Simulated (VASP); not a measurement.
# As₂Se: molecular dynamics with a thermostat

As₂Se, I4_1/amd (no. 141), 12 atoms in the cell. PBE, molecular dynamics; PAW potentials Se, As (PBE set).

Ensemble: Nose-Hoover chain; Target temperature (K): 1000.

## Input

INCAR:
```
SYSTEM = As2Se
GGA = PE
PREC = Normal
ENCUT = 210
EDIFF = 1E-6
NELMIN = 4
NELM = 60
ALGO = Fast
LREAL = Auto
LASPH = .True.
ISMEAR = -1
SIGMA = 0.05
ISYM = 0
LWAVE = .False.
LCHARG = .False.
IBRION = 0
NSW = 60
POTIM = 3.0
TEBEG = 1000
ISIF = 2
RANDOM_SEED = 518970 0 0
MDALGO = 4
NHC_NCHAINS = 3
NHC_PERIOD = 30
KPAR = 2
```

KPOINTS:
```
k-points
0
Monkhorst-Pack
  2 2 2
```

POSCAR:
```
As2Se
1.0
    7.0588360000      0.0000000000      0.0000000000
    0.0000000000      7.0588360000      0.0000000000
    0.0000000000      0.0000000000      5.3071420000
Se As
4 8
Direct
    0.0000000000      0.5000000000      0.7500000000
    0.0000000000      0.0000000000      0.5000000000
    0.5000000000      0.0000000000      0.2500000000
    0.5000000000      0.5000000000      0.0000000000
    0.7500000000      0.5000000000      0.3750000000
    0.2500000000      0.5000000000      0.3750000000
    0.0000000000      0.2500000000      0.1250000000
    0.0000000000      0.7500000000      0.1250000000
    0.2500000000      0.0000000000      0.8750000000
    0.7500000000      0.0000000000      0.8750000000
    0.5000000000      0.7500000000      0.6250000000
    0.5000000000      0.2500000000      0.6250000000
```

Commands:
```
cat potpaw_PBE.64/Se/POTCAR potpaw_PBE.64/As/POTCAR > POTCAR
mpirun -np 2 vasp_std > vasp.out
```

## Result

- Mean temperature (K): 665
- Spread of the conserved energy (meV/atom): 0.17
- Rise of the mean potential energy above the start (meV/atom): 65.0
- Electronic steps per ionic step after the first: 5.4

Course of the run:

| Time (fs) | Temperature (K) | Potential energy less the first (meV/atom) | Conserved energy less the first (meV/atom) |
|---|---|---|---|
| 3 | 1000 | 0.0 | 0.00 |
| 18 | 881 | 14.1 | 0.01 |
| 30 | 667 | 40.1 | 0.06 |
| 45 | 418 | 71.1 | 0.11 |
| 57 | 359 | 80.0 | 0.12 |
| 72 | 486 | 69.4 | 0.04 |
| 84 | 623 | 59.7 | -0.02 |
| 99 | 633 | 69.1 | 0.02 |
| 111 | 561 | 85.5 | 0.12 |
| 126 | 627 | 85.9 | 0.08 |
| 138 | 729 | 80.4 | 0.06 |
| 153 | 776 | 81.8 | 0.13 |
| 165 | 829 | 80.5 | 0.14 |
| 180 | 932 | 74.1 | 0.09 |

REPORT:
```
MDALGO =   4
           NHC_NCHAINS =   3
            NHC_PERIOD =    30
            NHC_NRESPA =    1
                NHC_NS =  1
               SCALING =       0
                 CNEXP =     9.000   14.000
           RANDOM_SEED =            518970                0                0

   original number of atomic DOF:         33
   number of independent constraints:      0
   number of active DOF:                  33

========================================
         MD step No.       1
========================================

  Atomic velocities initialized by STEP_tb

  >Nose-Hoover_chains
                       xs       vs(fs^-1)
   nhc_s>   0.69319597E-10   0.92416502E-10
   nhc_s>  -0.13889371E-03  -0.18519805E-03
   nhc_s>  -0.13888889E-03  -0.18515946E-03

  >Energies
                    E_tot             E_pot             E_kin               EPS                ES
   e_b>   -0.49597312E+02   -0.51019181E+02    0.14218693E+01    0.23935520E-04   -0.23937401E-04

  >Temperature
               T_sim     T_inst
   tmprt>   1000.000   1000.000

           RANDOM_SEED =            518970               72                0

[... steps left out ...]

========================================
         MD step No.      60
========================================

  >Nose-Hoover_chains
                       xs       vs(fs^-1)
   nhc_s>  -0.45112699E+00  -0.17388702E-02
   nhc_s>   0.16894361E+01   0.14242530E-01
   nhc_s>   0.11820969E+00   0.25695671E-01

  >Energies
                    E_tot             E_pot             E_kin               EPS                ES
   e_b>   -0.49596222E+02   -0.50129888E+02    0.13247255E+01    0.33605546E+00   -0.11271148E+01

  >Temperature
               T_sim     T_inst
   tmprt>   1000.000    931.679

           RANDOM_SEED =            518970               72                0
```

OSZICAR:
```
N       E                     dE             d eps       ncg     rms          rms(c)
DAV:   1     0.189503630238E+03    0.18950E+03   -0.15034E+04   312   0.667E+02
DAV:   2    -0.337244702755E+02   -0.22323E+03   -0.21440E+03   386   0.160E+02
DAV:   3    -0.507379725219E+02   -0.17014E+02   -0.16591E+02   392   0.460E+01
DAV:   4    -0.511859360990E+02   -0.44796E+00   -0.44453E+00   408   0.698E+00
DAV:   5    -0.511987084641E+02   -0.12772E-01   -0.12761E-01   408   0.998E-01    0.878E+00
RMM:   6    -0.509938005147E+02    0.20491E+00   -0.57162E-01   312   0.200E+00    0.527E+00
RMM:   7    -0.510313626549E+02   -0.37562E-01   -0.48412E-01   317   0.184E+00    0.119E+00
RMM:   8    -0.510201118455E+02    0.11251E-01   -0.10006E-01   312   0.102E+00    0.192E-01
RMM:   9    -0.510188174586E+02    0.12944E-02   -0.11913E-02   320   0.373E-01    0.989E-02
RMM:  10    -0.510191326374E+02   -0.31518E-03   -0.34200E-03   362   0.147E-01    0.237E-02
RMM:  11    -0.510191715816E+02   -0.38944E-04   -0.37312E-04   346   0.504E-02    0.991E-03
RMM:  12    -0.510191797360E+02   -0.81544E-05   -0.65009E-05   363   0.207E-02    0.701E-03
[... left out ...]
     59 T=   913. E= -.49589169E+02 F= -.50116384E+02 E0= -.50115819E+02  EK= 0.13044E+01 SP= -.11E+01 SK= 0.35E+00
[... last step whole ...]
       N       E                     dE             d eps       ncg     rms          rms(c)
DAV:   1    -0.501298385664E+02   -0.13454E-01   -0.39810E-04   608   0.218E+00    0.797E-03
RMM:   2    -0.501298800397E+02   -0.41473E-04   -0.37317E-04   312   0.693E-02    0.406E-03
RMM:   3    -0.501298866229E+02   -0.65832E-05   -0.66931E-05   344   0.251E-02    0.357E-03
RMM:   4    -0.501298877141E+02   -0.10912E-05   -0.13078E-05   306   0.105E-02    0.264E-03
RMM:   5    -0.501298878207E+02   -0.10656E-06   -0.22771E-06   194   0.492E-03
     60 T=   932. E= -.49589340E+02 F= -.50129888E+02 E0= -.50129413E+02  EK= 0.13316E+01 SP= -.11E+01 SK= 0.34E+00
```

Limits: 180 fs of 12 atoms are too short for converged averages; the cell is only 5.3 Å across, so each atom moves in step with near copies of itself.

VASP 6.6.1 took 187 s on 2 cores (Intel Xeon 6975P-C (Granite Rapids)), a shared host.
